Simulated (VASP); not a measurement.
# Mg2P2O7 in VASP: further runs

The runs below take Mg2P2O7 through single point, with PBE.

All numbers are computed with VASP 6.6.1; they aren't measurements. Logs are shortened: lines on timing, memory, paths and dates and some standing lists are left out, and cuts for length are marked.

## 1. The structure

The cell holds a slab with vacuum, 11 atoms: a = 4.703 Å, b = 5.380 Å, c = 19.503 Å, α = 90.00°, β = 90.00°, γ = 80.63°.

The cell was built by a generator and needn't be a form met in nature.

## 2. Single point, PBE

Contents of INCAR:

```
SYSTEM = Mg2P2O7
PREC     = Accurate       ! precision mode
ENCUT    = 520            ! plane-wave cutoff, eV
EDIFF    = 1E-7           ! SCF threshold, eV
ISMEAR   = 0              ! smearing method
SIGMA    = 0.1            ! smearing width, eV
LREAL    = .FALSE.        ! projectors in reciprocal space
LASPH    = .TRUE.         ! aspherical terms in the spheres
NELM     = 100            ! most SCF steps
ALGO     = Normal         ! electronic algorithm
ISIF     = 2              ! what is computed and relaxed
LWAVE    = .FALSE.        ! write WAVECAR
LCHARG   = .FALSE.        ! write CHGCAR
GGA      = PE             ! functional
NBANDS   = 39             ! bands
```

Contents of KPOINTS:

```
Automatic mesh
0
G
  3 3 1
  0 0 0
```

Contents of POSCAR:

```
Mg2P2O7
1.0
   -4.7025160000      0.0000000000      0.0000000000
   -0.8759530000      5.3078160000      0.0000000000
    0.0000000000      0.0000000000    -19.5031651700
O Mg P
7 2 2
Direct
    0.9426411760      0.0220214868      0.5930207261
    0.5893793577      0.0539014540      0.4902140287
    0.2937595301      0.3851269524      0.6127430120
    0.0482002371      0.2656017089      0.4237864007
    0.6835242144      0.6633523091      0.5579310371
    0.0587312899      0.7501819958      0.4864498704
    0.5856337229      0.5679049538      0.4141938552
    0.3743704409      0.4344491218      0.5205343892
    0.3187584618      0.9317363300      0.4285322458
    0.8085128352      0.8882924728      0.5379701745
    0.8740918610      0.4915115746      0.3851382124
```

Potentials or basis: VASP PAW PBE potentials, release 64 (O, Mg, P).

Command:

```console
$ cat potpaw_PBE.64/O/POTCAR potpaw_PBE.64/Mg/POTCAR potpaw_PBE.64/P/POTCAR > POTCAR
$ mpirun -np 1 vasp_std > vasp.out
```

OUTCAR:

```text
SYSTEM = Mg2P2O7
   PREC = Accurate
   ENCUT = 520
   EDIFF = 1E-7
   ISMEAR = 0
   LREAL = .FALSE.
   LASPH = .TRUE.
   NELM = 100
   ISIF = 2
   GGA = PE

 ion  position               nearest neighbor table
   1  0.943  0.022  0.593-  10 1.49
   2  0.589  0.054  0.490-  10 1.56   9 1.94   8 2.21
   3  0.294  0.385  0.613-   8 1.87
   4  0.048  0.266  0.424-  11 1.55   9 2.03   8 2.68
   5  0.684  0.663  0.558-  10 1.48   8 2.18
   6  0.059  0.750  0.486-  10 1.63   9 2.03   8 2.17
   7  0.586  0.568  0.414-  11 1.47   9 2.16   8 2.46
   8  0.374  0.434  0.521-   3 1.87   6 2.17   5 2.18   2 2.21   7 2.46   4 2.68   9 3.20   9 3.29

   9  0.319  0.932  0.429-   2 1.94   4 2.03   6 2.03   7 2.16  10 3.12   8 3.20  10 3.25   8 3.29

  10  0.809  0.888  0.538-   5 1.48   1 1.49   2 1.56   6 1.63   9 3.12   9 3.25
  11  0.874  0.492  0.385-   7 1.47   4 1.55

  LATTYP: Found a simple monoclinic cell.
 ALAT       =     4.7025160000
 B/A-ratio  =     4.1473894337
 C/A-ratio  =     1.1439854868
 COS(beta)  =    -0.1628283446

  Lattice vectors:

 A1 = (  -4.7025160000,   0.0000000000,   0.0000000000)
 A2 = (   0.0000000000,   0.0000000000, -19.5031651700)
 A3 = (   0.8759530000,  -5.3078160000,   0.0000000000)

Analysis of symmetry for initial positions (statically):
=====================================================================
 Subroutine PRICEL returns:
 Original cell was already a primitive cell.

 Routine SETGRP: Setting up the symmetry group for a
 simple monoclinic supercell.

 Subroutine GETGRP returns: Found  1 space group operations
 (whereof  1 operations were pure point group operations)
 out of a pool of  4 trial point group operations.

The static configuration has the point symmetry C_1 .

Analysis of symmetry for dynamics (positions and initial velocities):
=====================================================================
 Subroutine PRICEL returns:
 Original cell was already a primitive cell.

 Routine SETGRP: Setting up the symmetry group for a
 simple monoclinic supercell.

 Subroutine GETGRP returns: Found  1 space group operations
 (whereof  1 operations were pure point group operations)
 out of a pool of  4 trial point group operations.

The dynamic configuration has the point symmetry C_1 .

 Subroutine INISYM returns: Found  1 space group operations
 (whereof  1 operations are pure point group operations),
 and found     1 'primitive' translations

----------------------------------------------------------------------------------------

                                     Primitive cell

  volume of cell :     486.8008

  direct lattice vectors                    reciprocal lattice vectors
    -4.702516000  0.000000000  0.000000000    -0.212652121 -0.035094145  0.000000000
    -0.875953000  5.307816000  0.000000000     0.000000000  0.188401407  0.000000000
     0.000000000  0.000000000-19.503165170     0.000000000  0.000000000 -0.051273729

  length of vectors
     4.702516000  5.379610055 19.503165170     0.215528475  0.188401407  0.051273729

  position of ions in fractional coordinates (direct lattice)
     0.942641176  0.022021487  0.593020726
     0.589379358  0.053901454  0.490214029
     0.293759530  0.385126952  0.612743012
     0.048200237  0.265601709  0.423786401
     0.683524214  0.663352309  0.557931037
     0.058731290  0.750181996  0.486449870
     0.585633723  0.567904954  0.414193855
     0.374370441  0.434449122  0.520534389
     0.318758462  0.931736330  0.428532246
     0.808512835  0.888292473  0.537970175
     0.874091861  0.491511575  0.385138212

  ion indices of the primitive-cell ions
   primitive index   ion index
                 1           1
                 2           2
                 3           3
                 4           4
                 5           5
                 6           6
                 7           7
                 8           8
                 9           9
                10          10
                11          11

----------------------------------------------------------------------------------------

 KPOINTS: Automatic mesh

Automatic generation of k-mesh.
 Grid dimensions read from file:
 generate k-points for:    3    3    1

 Generating k-lattice:

  Cartesian coordinates                     Fractional coordinates (reciprocal lattice)
    -0.070884040 -0.011698048  0.000000000     0.333333333 -0.000000000  0.000000000
     0.000000000  0.062800469  0.000000000     0.000000000  0.333333333  0.000000000
     0.000000000  0.000000000 -0.051273729     0.000000000  0.000000000  1.000000000

  Length of vectors
     0.071842825  0.062800469  0.051273729

  Shift w.r.t. Gamma in fractional coordinates (k-lattice)
     0.000000000  0.000000000  0.000000000

 Subroutine IBZKPT returns following result:
 ===========================================

 Found      5 irreducible k-points:

 Following reciprocal coordinates:
            Coordinates               Weight
  0.000000  0.000000  0.000000      1.000000
  0.333333 -0.000000  0.000000      2.000000
  0.000000  0.333333  0.000000      2.000000
  0.333333  0.333333  0.000000      2.000000
 -0.333333  0.333333  0.000000      2.000000
   k-points           NKPTS =      5   k-points in BZ     NKDIM =      5   number of bands    NBANDS=     39
   number of dos      NEDOS =    301   number of ions     NIONS =     11
   total plane-waves  NPLWV = 216000
   dimension x,y,z NGX =    36 NGY =   40 NGZ =  150
   dimension x,y,z NGXF=    72 NGYF=   80 NGZF=  300
   ions per type =               7   2   2
   NGX,Y,Z   is equivalent  to a cutoff of  12.73, 12.36, 12.79 a.u.
   NGXF,Y,Z  is equivalent  to a cutoff of  25.45, 24.72, 25.57 a.u.
 SYSTEM =  Mg2P2O7
   PREC   = accura    normal or accurate (medium, high low for compatibility)
   ISTART =      0    job   : 0-new  1-cont  2-samecut
   ICHARG =      2    charge: 1-file 2-atom 10-const
   ISPIN  =      1    spin polarized calculation?
   LNONCOLLINEAR =      F non collinear calculations
   LSORBIT =      F    spin-orbit coupling
   LASPH  =      T    aspherical Exc in radial PAW
   ENCUT  =  520.0 eV  38.22 Ry    6.18 a.u.   8.74 10.00 36.26*2*pi/ulx,y,z
   NELM   =    100;   NELMIN=  2; NELMDL= -5     # of ELM steps
   EDIFF  = 0.1E-06   stopping-criterion for ELM
   LREAL  =      F    real-space projection
   EDIFFG = 0.1E-05   stopping-criterion for IOM
   NSW    =      0    number of steps for IOM
   IBRION =     -1    ionic relax: 0-MD 1-quasi-New 2-CG
   NFREE  =      0    steps in history (QN), initial steepest desc. (CG)
   ISIF   =      2    stress and relaxation
   ISYM   =      2    0-nonsym 1-usesym 2-fastsym
   POTIM  = 0.5000    time-step for ionic-motion
   TEBEG  =    0.0;   TEEND  =   0.0 temperature during run
   PSTRESS=    0.0 pullay stress
   NELECT =      56.0000    total number of electrons
   NUPDOWN=      -1.0000    fix difference up-down
   EMIN   =  10.00;   EMAX   =-10.00  energy-range for DOS
   EFERMI =   0.00;   METHOD = LEGACY
   ISMEAR =     0;   SIGMA  =   0.10  broadening in eV -4-tet -1-fermi 0-gaus
   EFERMI_NEDOS =   21; number of points for ismear=-14 and -15
   IALGO  =     38    algorithm
   IMIX   =      4    mixing-type and parameters
     AMIX     =   0.40;   BMIX     =  1.00
     AMIX_MAG =   1.60;   BMIX_MAG =  1.00
  volume/ion in A,a.u.               =      44.25       298.64
  Fermi-wavevector in a.u.,A,eV,Ry     =   0.796197  1.504594  8.625132  0.633929
  Thomas-Fermi vector in A             =   1.902673
   LORBIT       =      0    0 simple, 1 ext, 2 COOP (PROOUT), +10 PAW based schemes
   GGA     = PE    functional components
   LHFCALC =     F    Hartree Fock is set to
   AEXX    =    0.0000 exact exchange contribution
   IVDW    =     0    specifies the selected vdW correction
   LEPSILON=     F    determine dielectric tensor
   LRPA    =     F    only Hartree local field effects (RPA)
 non-spin polarized calculation
 Gauss-broadening in eV      SIGMA  =   0.10
  energy-cutoff  :      520.00
  volume of cell :      486.80
 maximum number of plane-waves:     13124
   NGX = 17   NGY = 19   NGZ = 73

 number of electron      56.0000001 magnetization

 Free energy of the ion-electron system (eV)
  ---------------------------------------------------
  ext. energy  EPLUGINS =         0.00000000
  ---------------------------------------------------
  free energy    TOTEN  =       -65.64679831 eV

  energy without entropy =      -65.55732209  energy(sigma->0) =      -65.60206020

 E-fermi :  -4.2220     XC(G=0):  -3.3469

 val. band max:       -4.2291821774   @ k =   0.3333   0.3333   0.0000
 cond. band min:      -4.2204368211   @ k =   0.3333  -0.0000   0.0000
 fundamental gap:      0.0087453563
 Fermi energy:        -4.2219590629

 k-point     1 :       0.0000    0.0000    0.0000
  band No.  band energies     occupation
      1     -25.6017      2.00000
      2     -24.6565      2.00000
      3     -23.7576      2.00000
      4     -22.4040      2.00000
      5     -21.8296      2.00000
      6     -21.7005      2.00000
[... 31 lines left out ...]
     38       3.9371      0.00000
     39       4.2125      0.00000

 k-point     2 :       0.3333   -0.0000    0.0000
  band No.  band energies     occupation
      1     -25.5493      2.00000
      2     -24.6200      2.00000
      3     -23.8133      2.00000
      4     -22.4475      2.00000
      5     -21.8599      2.00000
      6     -21.7078      2.00000
[... 31 lines left out ...]
     38       3.7657      0.00000
     39       4.2192      0.00000

 k-point     3 :       0.0000    0.3333    0.0000
  band No.  band energies     occupation
      1     -25.5769      2.00000
      2     -24.6695      2.00000
      3     -23.7650      2.00000
      4     -22.4131      2.00000
      5     -21.8314      2.00000
      6     -21.7176      2.00000
[... 31 lines left out ...]
     38       3.7758      0.00000
     39       4.1592      0.00000

 k-point     4 :       0.3333    0.3333    0.0000
  band No.  band energies     occupation
      1     -25.5453      2.00000
      2     -24.6229      2.00000
      3     -23.7978      2.00000
      4     -22.4492      2.00000
      5     -21.8700      2.00000
      6     -21.7209      2.00000
[... 31 lines left out ...]
     38       4.1337      0.00000
     39       4.4131      0.00000

 k-point     5 :      -0.3333    0.3333    0.0000
  band No.  band energies     occupation
      1     -25.5352      2.00000
      2     -24.6264      2.00000
      3     -23.8118      2.00000
      4     -22.4500      2.00000
      5     -21.8709      2.00000
      6     -21.7173      2.00000
[... 31 lines left out ...]
     38       3.9387      0.00000
     39       4.2174      0.00000

------------------------ aborting loop because EDIFF is reached ----------------------------------------

  FORCE on cell =-STRESS in cart. coord.  units (eV):
  Direction    XX          YY          ZZ          XY          YZ          ZX
  --------------------------------------------------------------------------------------
  -------------------------------------------------------------------------------------
  Total        4.0610619     -0.6956860      2.4984480     -2.2478135      1.8292328     -3.5904094
  in kB       13.3659228     -2.2896686      8.2229880     -7.3980900      6.0204413    -11.8168934
  external PRESSURE =       6.4330807 kB  Pullay stress =       0.0000000 kB

 VOLUME and BASIS-vectors are now :
 -----------------------------------------------------------------------------
  energy-cutoff  :      520.00
  volume of cell :      486.80
      direct lattice vectors                 reciprocal lattice vectors
    -4.702516000  0.000000000  0.000000000    -0.212652121 -0.035094145  0.000000000
    -0.875953000  5.307816000  0.000000000     0.000000000  0.188401407  0.000000000
     0.000000000  0.000000000-19.503165170     0.000000000  0.000000000 -0.051273729

 POSITION                                       TOTAL-FORCE (eV/Angst)
 -----------------------------------------------------------------------------------
     -4.45207      0.11689    -11.56578        -0.462136      1.031893     -0.783770
     -2.81878      0.28610     -9.56073         0.703248      1.665722      0.690474
     -1.71876      2.04418    -11.95043         0.596827     -0.439033     -0.968199
     -0.45932      1.40977     -8.26518        -0.363028     -0.249434      0.800295
     -3.79535      3.52095    -10.88142         2.298525     -2.404983     -0.863961
     -0.93331      3.98183     -9.48731        -1.259585      0.260386      1.224185
     -3.25141      3.01434     -8.07809         3.674598      1.312438     -0.966004
     -2.14104      2.30598    -10.15207        -0.892669      0.501563      0.516511
     -2.31512      4.94549     -8.35774         0.491613     -0.326645     -1.328287
     -4.58015      4.71489    -10.49212        -1.258767     -0.502075      1.123520
     -4.54097      2.60885     -7.51141        -3.528625     -0.849834      0.555237
 -----------------------------------------------------------------------------------
    total drift:                                0.000931      0.001491      0.000601

  FREE ENERGIE OF THE ION-ELECTRON SYSTEM (eV)
  ---------------------------------------------------
  free  energy   TOTEN  =       -65.6467983129 eV

  energy  without entropy=      -65.5573220872  energy(sigma->0) =      -65.60206020
```

Wall time 2.7 min (1 thread of Intel Xeon 6975P-C (Granite Rapids), shared host); peak memory 0.5 GiB.

What came out:

```
Free energy            : -65.6468 eV
Largest force          : 4.020 eV/Å
Band gap on the k mesh : none (metal or under the smearing width)
```

Forces in eV/Å, atoms in the order of the input:
```
O   -0.462  1.032 -0.784
O    0.703  1.666  0.690
O    0.597 -0.439 -0.968
O   -0.363 -0.249  0.800
O    2.299 -2.405 -0.864
O   -1.260  0.260  1.224
O    3.675  1.312 -0.966
Mg  -0.893  0.502  0.517
Mg   0.492 -0.327 -1.328
P   -1.259 -0.502  1.124
P   -3.529 -0.850  0.555
```

Levels at points of the mesh, in eV from the Fermi level:
```csv
k point,band 24,band 25,band 26,band 27,band 28,band 29,band 30,band 31,band 32,band 33
"(0.00, 0.00, 0.00)",-0.95,-0.57,-0.46,-0.34,-0.08,0.02,2.02,3.05,4.75,5.84
```

Caveat: the k mesh is coarse (spacing up to 0.45 Å⁻¹), so the values aren't converged.

(Continued in part 2 of 2.)
